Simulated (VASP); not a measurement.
The system is Al3InN4.

```
CELL_PARAMETERS angstrom
-3.23611 0.00000 0.00000
0.00000 5.60511 0.00000
1.61806 -2.80255 -5.18938
ATOMIC_POSITIONS crystal
In 0.75036 0.41702 0.50071
Al 0.25036 0.91702 0.50071
Al 0.00036 0.33369 0.00071
Al 0.50036 0.83369 0.00071
N 0.55964 0.22631 0.11929
N 0.05964 0.72631 0.11929
N 0.80964 0.14298 0.61929
N 0.30964 0.64298 0.61929
```

The cell comes from a database or a generator and needn't be the stable form of this composition.

* Program: VASP 6.6.1
* Task: relaxation of cell and atoms
* Functional: PBEsol
* Potentials or basis: VASP PAW PBE potentials, release 64 (In_d, Al, N)
* Cutoff: 600 eV
* k mesh: 4 × 2 × 4
* Occupations: gaussian, width 0.02 eV
* Spin: no spin polarisation

At the start: pressure 2.3 GPa; volume 11.77 Å³/atom.

**Question.** Where does the relaxation end?

**Answer.** Over 22 steps the energy falls by 134.6 meV/atom and the volume is 11.62 Å³/atom (-1.2 %); space group Cm (No. 8, to 0.05 Å).

The path:
```csv
step,energy change (eV),largest force (eV/Å),pressure (GPa),volume (Å³)
1,0.0000,4.9069,2.30,94.13
2,-0.8757,1.3043,-5.83,96.44
3,-0.9895,0.4496,-4.83,95.82
4,-1.0319,0.3305,3.66,91.30
5,-1.0502,0.3313,0.48,92.86
6,-1.0621,0.2289,0.20,92.94
7,-1.0636,0.3575,0.08,92.99
8,-1.0721,0.1443,-0.18,93.11
9,-1.0737,0.1325,-0.35,93.19
10,-1.0753,0.0849,0.26,92.88
11,-1.0753,0.0860,0.27,92.87
12,-1.0761,0.0378,-0.02,92.99
13,-1.0762,0.0433,-0.07,93.02
14,-1.0765,0.0206,-0.01,92.99
15,-1.0765,0.0268,-0.01,92.98
16,-1.0766,0.0179,0.03,92.97
17,-1.0766,0.0270,0.04,92.96
18,-1.0766,0.0118,0.00,92.98
19,-1.0766,0.0123,-0.03,92.99
20,-1.0767,0.0064,0.01,92.98
21,-1.0767,0.0059,0.01,92.98
22,-1.0767,0.0032,0.00,92.98
```

Final structure:
```yaml
crystal:
  lattice:
    - [-3.20875, 0.00000, 0.00000]
    - [0.00000, 5.57082, -0.01983]
    - [1.60437, -2.76700, -5.19172]
  atoms:
    - { symbol: In, position: [0.74808, 0.41873, 0.49616] }
    - { symbol: Al, position: [0.25142, 0.91521, 0.50284] }
    - { symbol: Al, position: [0.99381, 0.32626, 0.98762] }
    - { symbol: Al, position: [0.50454, 0.83738, 0.00909] }
    - { symbol: N, position: [0.54428, 0.21388, 0.08856] }
    - { symbol: N, position: [0.06235, 0.72445, 0.12470] }
    - { symbol: N, position: [0.81045, 0.12022, 0.62090] }
    - { symbol: N, position: [0.32507, 0.68387, 0.65014] }
```

Caveat: the k mesh is coarse (spacing up to 0.64 Å⁻¹), so the values aren't converged; the PAW data sets were made with another functional, which shifts forces and pressure a little.

The PBEsol cell relaxation behind this (8 atoms in its input) took 5.7 min on 2 MPI ranks of Intel Xeon Platinum 8488C (Sapphire Rapids). The command was `mpirun -np 2 vasp_std > vasp.out`. The host was shared with other jobs, which can slow a run.
